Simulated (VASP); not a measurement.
Input:

```xyz
2
Lattice="0.0000 3.0400 3.0400 3.0400 0.0000 3.0400 3.0400 3.0400 0.0000" Properties=species:S:1:pos:R:3 pbc="T T T"
Hg     0.0000     0.0000     0.0000
Se     1.5200     1.5200     1.5200
```

The numbers are results of SCAN meta-GGA, VASP's PBE PAW potentials (set 64) (plane waves; VASP 6.6.1), not measurements. Numerical set-up: 520 eV cut-off, 7×7×7 Γ-centred mesh, Gaussian smearing of 0.050 eV, potentials Hg Se.

Energy and stress use the plane-wave basis of the starting cell.

**Question.** The ions, cell shape and volume are relaxed. Give the cell that the relaxation ends in.

**Answer.** 
```xyz
2
Lattice="0.0000 3.0757 3.0757 3.0757 0.0000 3.0757 3.0757 3.0757 0.0000" Properties=species:S:1:pos:R:3 pbc="T T T"
Hg     0.0000     0.0000     0.0000
Se     1.5379     1.5379     1.5379
```
Space group F-43m (216), at a tolerance of 0.03 Å.

**Question.** How do energy and volume change from the first to the last step?

**Answer.** The energy (σ→0) changes by -5.9 meV/atom and the volume by +3.6 %, in 3 ionic steps.

```csv
step,E(σ→0) (eV),max force (eV/Å),pressure (GPa),volume (Å³)
1,-88.5646,0.000,1.97,56.19
2,-88.5745,0.000,-0.68,59.05
3,-88.5764,0.000,0.04,58.19
```

The compound is HgSe in the zinc blende structure. This run relaxes it. Symmetry was kept, so distortions that lower it aren't found.
